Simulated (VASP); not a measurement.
# ZrI₂F₂: screened Coulomb integrals of an active space by constrained RPA

ZrI₂F₂, molecule in box, 5 atoms in the cell. PBE, constrained RPA for the effective Coulomb interaction; PAW potentials F_GW, Zr_sv_GW, I_GW (PBE set).

Room added around the molecule (Å): 8; Target states: HOMO-1 to LUMO+1; Empty bands asked for: 443; Cutoff of the response function (eV): 80.

## Input

INCAR.step1:
```
  ALGO = Normal
  EDIFF = 1E-7
  ENCUT = 490
  GGA = PE
  ISMEAR = -1
  LASPH = True
  LCHARG = False
  LWAVE = True
  NELM = 150
  PREC = Accurate
  SIGMA = 0.02
```

INCAR.step2, as INCAR.step1 but for:
```
- NELM = 150
+ LOPTICS = True
+ NBANDS = 463
+ NELM = 40
+ NELMIN = 12
```

INCAR.step3:
```
SYSTEM = ZrI2F2
ALGO = CRPA ; ENCUT = 490
ENCUTGW = 80 ; GGA = PE
ISMEAR = -1 ; LASPH = .True.
LCHARG = .False. ; LOCALIZED_BASIS = BLOCH
LWAVE = .False. ; NBANDS = 464
NCRPA_BANDS = 19 20 21 22 ; NTARGET_STATES = 19 20 21 22
PREC = Accurate ; PRECFOCK = Fast
SIGMA = 0.02
```

KPOINTS:
```
k-points
0
Gamma
  1 1 1
```

POSCAR:
```
ZrI2F2
1.0
   11.7200000000      0.0000000000      0.0000000000
    0.0000000000     11.6800000000      0.0000000000
    0.0000000000      0.0000000000     10.7500000000
F Zr I
2 1 2
Direct
    0.5604778200      0.4023159200      0.6280883700
    0.6587030700      0.3422731200      0.3733348800
    0.5535494800      0.4357234500      0.4573907000
    0.3412969300      0.3933005100      0.3719116300
    0.6071245700      0.6577268800      0.4201814000
```

Commands (each step's output is kept before the next begins):
```
cat potpaw_PBE.64/F_GW/POTCAR potpaw_PBE.64/Zr_sv_GW/POTCAR potpaw_PBE.64/I_GW/POTCAR > POTCAR
cp INCAR.step1 INCAR
mpirun -np 4 vasp_std > vasp.out
cp INCAR.step2 INCAR
mpirun -np 4 vasp_std > vasp.out
cp INCAR.step3 INCAR
mpirun -np 4 vasp_std > vasp.out
```

## Result

- Screened Coulomb integral, mean over all pairs of target states (eV): 5.34
- Bare Coulomb integral, mean over all pairs (eV): 6.97
- Screened exchange between different states, mean (eV): 0.19
- Bare exchange between different states, mean (eV): 0.33

Target levels:

| Band | Energy (eV) | Occupation |
|---|---|---|
| 19 | -6.42 | 1.00 |
| 20 | -6.20 | 1.00 |
| 21 | -2.53 | 0.00 |
| 22 | -2.31 | 0.00 |

Screened density-density integrals (eV):

| Band | 19 | 20 | 21 | 22 |
|---|---|---|---|---|
| 19 | 5.50 | 5.15 | 4.93 | 4.97 |
| 20 | 5.15 | 5.60 | 5.04 | 4.82 |
| 21 | 4.93 | 5.04 | 6.22 | 5.82 |
| 22 | 4.97 | 4.82 | 5.82 | 6.70 |

Screened exchange integrals (eV):

| Band | 19 | 20 | 21 | 22 |
|---|---|---|---|---|
| 19 | 5.50 | 0.20 | 0.06 | 0.25 |
| 20 | 0.20 | 5.60 | 0.29 | 0.03 |
| 21 | 0.06 | 0.29 | 6.22 | 0.30 |
| 22 | 0.25 | 0.03 | 0.30 | 6.70 |

Bare density-density integrals (eV):

| Band | 19 | 20 | 21 | 22 |
|---|---|---|---|---|
| 19 | 6.94 | 6.46 | 5.84 | 5.85 |
| 20 | 6.46 | 7.18 | 5.80 | 5.43 |
| 21 | 5.84 | 5.80 | 9.58 | 9.26 |
| 22 | 5.85 | 5.43 | 9.26 | 10.53 |

Limits: another level lies only 0.04 eV from the targets, so small changes of the settings can swap it in.

VASP 6.6.1 took 198 s on 4 cores (Intel Xeon 6975P-C (Granite Rapids)), a shared host.
